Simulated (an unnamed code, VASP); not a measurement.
# SiC ((5,0) SiC nanotube): VASP beside the unnamed code

Wanted: the spread between two codes on one cell, functional and k mesh. Of the first pair: The structure shown is the start of the unnamed-code relaxation below; VASP solves that cell, so the two are compared at the walk's first step.

Method: plane waves, with VASP 6.6.1 beside it; PBE, in the unnamed code.

### Step 1. The starting structure

The cell holds 20 atoms: 10 Si and 10 C. Cell: a = 11.734 Å, b = 11.493 Å, c = 5.370 Å, α = 90.0°, β = 90.0°, γ = 90.0°. Vacuum lies along a and b. The structure's axis is c.

### Step 2. The unnamed code: relaxation, PBE

The unnamed code runs on its default PAW (the set named soft_2) files.

The two programs are compared at the cell with which this relaxation starts, whose forces are those of its first step.

Input file input.yaml:

```yaml
crystal:
  lattice:
    - [11.734, 0.0, 0.0]
    - [0.0, 11.493, 0.0]
    - [0.0, 0.0, 5.37]
  atoms:
    - { symbol: Si, position: [0.329912448, 0.626174671, 0.0] }
    - { symbol: Si, position: [0.329912448, 0.373815514, 0.0] }
    - { symbol: Si, position: [0.564990843, 0.70415794, 0.0] }
    - { symbol: Si, position: [0.564990843, 0.295832246, 0.0] }
    - { symbol: Si, position: [0.710277281, 0.499995093, 0.0] }
    - { symbol: C, position: [0.329912448, 0.626174671, 0.333333333] }
    - { symbol: C, position: [0.329912448, 0.373815514, 0.333333333] }
    - { symbol: C, position: [0.564990843, 0.70415794, 0.333333333] }
    - { symbol: C, position: [0.564990843, 0.295832246, 0.333333333] }
    - { symbol: C, position: [0.710277281, 0.499995093, 0.333333333] }
    - { symbol: Si, position: [0.289756264, 0.499995093, 0.5] }
    - { symbol: Si, position: [0.435042702, 0.70415794, 0.5] }
    - { symbol: Si, position: [0.435042702, 0.295832246, 0.5] }
    - { symbol: Si, position: [0.670121097, 0.626174671, 0.5] }
    - { symbol: Si, position: [0.670121097, 0.373815514, 0.5] }
    - { symbol: C, position: [0.289756264, 0.499995093, 0.833333333] }
    - { symbol: C, position: [0.435042702, 0.70415794, 0.833333333] }
    - { symbol: C, position: [0.435042702, 0.295832246, 0.833333333] }
    - { symbol: C, position: [0.670121097, 0.626174671, 0.833333333] }
    - { symbol: C, position: [0.670121097, 0.373815514, 0.833333333] }
kpoints:
  mp_grid: { grid: [1, 1, 15] }
scf:
  occupations: { method: fermi_dirac, width: 0.05 }
hamiltonian:
  xc: pbe
relax:
  cell: { fix: [a, b, alpha, beta, gamma] }
  max_steps: 45
  f_tol: 0.03
```

Started as:

```
$ dft run input.yaml --threads 4 --pin off --max-ram 16384MiB --backend cpu --events-out ev --progress --plain --runs-dir out
```

Numbers of over 12 decimals in the logs are rounded to 6 here.

The program printed:

```text
Engine: dft, aarch64-unknown-linux-gnu
Pseudopotentials: kind: paw
Pseudopotential: Si, paw, valence charge 4, recommended cutoff 420 eV (normal), Si.paw
Pseudopotential: C, paw, valence charge 4, recommended cutoff 420 eV (normal), C.paw
Functional definition: PBE
  parameter kappa = 0.804
  parameter beta = 0.066725
  exchange = pbe_x(kappa = kappa, mu = beta*pi^2/3)
  correlation = pbe_c(beta = beta)
Crystal: 20 atoms, lattice volume = 724.192 Å³
Basis set: ecut = 420 eV, 14137 PW (Γ), exchange–correlation on 160×160×72 points (8 copies of the dense FFT grid, shifted against one another)
Bands: 60, of which v1, the nominal top of the filled ones, is band 40 counted from 1 (39 counted from 0)
Symmetry: 4 space group operations
Space group: Pmc21 (ITA 26), of the structure as read, at distance tolerance 9.0e-5 Å
k-points: 8 of 15 (time reversal used)
Non-local potential: Si, projectors of the file, l = 0: 2, l = 1: 2, l = 2: 2
Non-local potential: C, projectors of the file, l = 0: 2, l = 1: 2, l = 2: 1
PAW form: soft (Blöchl's): semilocal exchange-correlation on the pseudo side does not see the compensation charge
PAW one-centre angular grid: Si, 110 points (default); XC on 64 Gauss nodes
PAW one-centre angular grid: C, 110 points (default); XC on 64 Gauss nodes
Initial density: superposition of atomic densities (neutral atoms: chi_scale 0, normalization atom), corrected by the library's trained network
Initial wavefunctions: pseudopotential atomic-orbital guess
Functional: x = pbe(κ = 0.804, μ = 0.219515), c = pbe(β = 0.066725)
SCF iter   1: F=—  HF=-8855.175444 eV  |F-HF|=—  |Δ(HF+E_count)|=         —  Δρ=3.28e-3  dr2=6.82e-2  ethr=1.77e-3  ⟨swp⟩=10.1  Hψ=3055  notcnv=0  defer=50
preconditioner: auto → LDOS  [metal: Δε(μ)=0.067 eV  Ē_g=9.726 eV  σ=0.050 eV  W_gap=0.32  n_scr=78 (ndim 8)  ℏωp=12.3 eV  f_vac=0.526  D(μ)=5.18/eV (n_scr^D=12)  β→1.0]
SCF iter   2: F=—  HF=-8855.186329 eV  |F-HF|=—  |Δ(HF+E_count)|=   1.09e-2  Δρ=1.16e-3  dr2=1.14e-2  ethr=8.52e-5  ⟨swp⟩=2.2  Hψ=924  notcnv=0  defer=103
SCF iter   3: F=—  HF=-8855.185041 eV  |F-HF|=—  |Δ(HF+E_count)|=   1.29e-3  Δρ=3.40e-4  dr2=9.97e-4  ethr=1.42e-5  ⟨swp⟩=2.0  Hψ=716  notcnv=0  defer=103
SCF iter   4: F=—  HF=-8855.185046 eV  |F-HF|=—  |Δ(HF+E_count)|=   4.86e-6  Δρ=5.82e-5  dr2=3.77e-5  ethr=1.25e-6  ⟨swp⟩=2.0  Hψ=682  notcnv=0  defer=103
SCF iter   5: F=—  HF=-8855.185641 eV  |F-HF|=—  |Δ(HF+E_count)|=   5.95e-4  Δρ=1.84e-5  dr2=3.12e-6  ethr=4.72e-8  ⟨swp⟩=2.0  Hψ=684  notcnv=0  defer=103
SCF iter   6: F=—  HF=-8855.185642 eV  |F-HF|=—  |Δ(HF+E_count)|=   6.59e-7  Δρ=3.73e-6  dr2=1.74e-7  ethr=3.90e-9  ⟨swp⟩=2.0  Hψ=675  notcnv=0  defer=103
SCF iter   7: F=-8855.185642 eV  HF=-8855.185642 eV  |F-HF|=8.04e-10  |Δ(HF+E_count)|=   8.06e-8  Δρ=1.16e-6  dr2=1.36e-8  ethr=1.25e-10  ⟨swp⟩=5.0  Hψ=1680  notcnv=0
SCF 1 converged in 7 iterations: F = -8855.185642 eV  dr2 = 1.36e-8
  greatest PAW one-centre occupation: 0.657 electrons in one spin orbital (limit 2), on the C atom at site 15 (counted from 0), in its partial waves of l = 0
relax step   1: F+E_penalty+E_count = -8855.18564209 eV  Δ(F+E_penalty+E_count) = +0.000e0 eV  max|allowed force component| = 1.434e0 eV/Å  Δτ_max = 0.0000 Å  P = +2.181 GPa  Ω = 724.192 Å³  fix = [a, b, alpha, beta, gamma]  reactions: a +3.180, b +3.184 GPa  (7 SCF iters, dr2 threshold 1.00e-7 eV, accepted)
[...]
relax step   5: F+E_penalty+E_count = -8856.36794969 eV  Δ(F+E_penalty+E_count) = +8.339e-4 eV  max|allowed force component| = 4.829e-2 eV/Å  Δτ_max = 0.0033 Å  P = -0.036 GPa  Ω = 714.934 Å³  energy of the carried Pulay correction = +4.404e-3 eV  fix = [a, b, alpha, beta, gamma]  (5 SCF iters, dr2 threshold 5.83e-8 eV, rejected (line search))
[...]
relax step   6: F+E_penalty+E_count = -8856.36896013 eV  Δ(F+E_penalty+E_count) = -1.765e-4 eV  max|allowed force component| = 2.165e-3 eV/Å  Δτ_max = 0.0022 Å  P = -0.004 GPa  Ω = 714.250 Å³  energy of the carried Pulay correction = +4.731e-3 eV  fix = [a, b, alpha, beta, gamma]  reactions: a -0.014, b -0.007 GPa  (7 SCF iters, accepted)
[...]
relax step   7: F+E_penalty+E_count = -8856.36461146 eV  Δ(F+E_penalty+E_count) = +4.349e-3 eV  max|allowed force component| = 2.187e-3 eV/Å  Δτ_max = 0.0000 Å  P = -0.013 GPa  Ω = 714.250 Å³  fix = [a, b, alpha, beta, gamma]  reactions: a -0.019, b -0.011 GPa  stress off target by 8.44e-3 GPa on what of the cell is left free  SCF on the basis re-selected at this cell (its energy is not comparable with the rows above)  (5 SCF iters)
basis re-selected at this cell: Δ(F+E_penalty+E_count) = +4.349e-3 eV, ΔP = -0.009 GPa vs the last step (what re-selecting the basis moved, of the pressure what is left beyond the Pulay correction that the steps carried, after the strain that the cell walked since its last selection, with what the two solves' SCF thresholds leave and, on support functions, any second-order correction that the steps lacked; it is no m [...]
SCF converged after 5 iterations
Free energy (F): -8856.364611 eV
Harris-Foulkes:  -8856.364611 eV  (|F-HF|=1.51e-10)
Internal energy: -8856.350213 eV  (E = F + TS)
E sigma→0 (E₀):  -8856.357412 eV
Entropy (-TS):   -0.014398 eV (-0.720 meV/atom)
Fermi energy:    -0.637546 eV
--- Per-component energies (eV) ---
  E_band       = -525.995246
  E_kinetic    = 1313.877130
  E_local      = -9837.658976  (includes V_loc(G=0)·N_el)
  E_nonlocal   = 524.757043
  E_hartree    = 4313.421080
  E_xc         = -1033.928875
  E_vxc        = -1063.945720  (∫ρ·V_xc dr)
  E_paw        = -6119.010983  (= ΣΔE_a)
  E_vpaw       = -89.866716  (= ΣTr[D̂ρ^β])
  E_aug_tail   = 0.000141  (compensation charges beyond the density's cutoff)
  E_ewald      = 1982.193226
  E_smearing   = -0.014398  (= −TS)
  E_closure    = 0.000000  (closes the sum)
  Σ components = -8856.364611   (vs F -8856.364611, Δ=0.00e0)
--- Forces (eV/Å), atoms counted from 1 ---
  atom   1  Si     0.00120652    -0.00118472     0.00052587
  atom   2  Si     0.00120652     0.00118472     0.00052587
  atom   3  Si    -0.00010639    -0.00076945    -0.00009802
  atom   4  Si    -0.00010639     0.00076945    -0.00009802
  atom   5  Si    -0.00218690    -0.00000000     0.00079164
  atom   6  C      0.00031444     0.00020019    -0.00052258
  atom   7  C      0.00031444    -0.00020019    -0.00052258
  atom   8  C     -0.00030141    -0.00015260     0.00012326
  atom   9  C     -0.00030141     0.00015260     0.00012326
  atom  10  C     -0.00019575     0.00000000    -0.00082972
  atom  11  Si     0.00218690    -0.00000000     0.00079164
  atom  12  Si     0.00010639    -0.00076945    -0.00009802
  atom  13  Si     0.00010639     0.00076945    -0.00009802
  atom  14  Si    -0.00120652    -0.00118472     0.00052587
  atom  15  Si    -0.00120652     0.00118472     0.00052587
  atom  16  C      0.00019575     0.00000000    -0.00082972
  atom  17  C      0.00030141    -0.00015260     0.00012326
  atom  18  C      0.00030141     0.00015260     0.00012326
  atom  19  C     -0.00031444     0.00020019    -0.00052258
  atom  20  C     -0.00031444    -0.00020019    -0.00052258
  max |Σ_I F_I| component: 3.80e-5 eV/Å
--- Stress (GPa, compression-positive) ---
       -0.018563       0.000000      -0.000000
        0.000000      -0.010808       0.000000
       -0.000000       0.000000      -0.008438
  P = ⅓ Tr σ = -0.0126 GPa (-0.126 kbar)
--- Relaxed structure (6 steps of the walk, 5 accepted, 1 SCFs on fresh bases) ---
  F+E_penalty+E_count = -8856.36461146 eV   max|allowed force component| = 2.187e-3 eV/Å   (the final SCF, on the basis selected at the relaxed cell)
  cell:  # Å, volume = 714.2502 Å³
    - [11.734, 0, 0]
    - [0, 11.493, 0]
    - [0, 0, 5.296279]
  atoms:
    - { symbol: Si, position: [0.330713, 0.625842, -0.00118425] }
    - { symbol: Si, position: [0.330713, 0.374158, -0.00118425] }
    - { symbol: Si, position: [0.564757, 0.703765, -0.00117367] }
    - { symbol: Si, position: [0.564757, 0.296235, -0.00117367] }
    - { symbol: Si, position: [0.709188, 0.5, -0.00125037] }
    - { symbol: C, position: [0.318823, 0.634562, 0.334549] }
    - { symbol: C, position: [0.318823, 0.365438, 0.334549] }
    - { symbol: C, position: [0.569333, 0.718068, 0.334475] }
    - { symbol: C, position: [0.569333, 0.281932, 0.334475] }
    - { symbol: C, position: [0.723667, 0.5, 0.334584] }
    - { symbol: Si, position: [0.290846, 0.5, 0.498750] }
    - { symbol: Si, position: [0.435276, 0.703765, 0.498826] }
    - { symbol: Si, position: [0.435276, 0.296235, 0.498826] }
    - { symbol: Si, position: [0.669320, 0.625842, 0.498816] }
    - { symbol: Si, position: [0.669320, 0.374158, 0.498816] }
    - { symbol: C, position: [0.276366, 0.5, 0.834584] }
    - { symbol: C, position: [0.430701, 0.718068, 0.834475] }
    - { symbol: C, position: [0.430701, 0.281932, 0.834475] }
    - { symbol: C, position: [0.681211, 0.634562, 0.834549] }
    - { symbol: C, position: [0.681211, 0.365438, 0.834549] }
```

Run time: 57 s. Hardware: 4 threads of Arm Neoverse V1, shared host; peak memory 1.2 GiB.

The column dr2 measures how far the density is from self-consistency, as an energy; F and HF (Harris–Foulkes) agree once it is small.

[end of part 1 of 2]

[Lines on the potential files, build, host, timing and source positions are cut from VASP's logs without a mark.]

[Logs are printed without paths, hosts, clocks, repeated set-up lines and the standing remarks that a program may print on its own settings, such as how far it seeks lower states.]

[Hosts, paths, dates, database ids (printed as entryN), source tags and the programs' standing remarks are cut or masked in the printed files.]

[VASP runs that did not converge can be left out without a line of their own.]
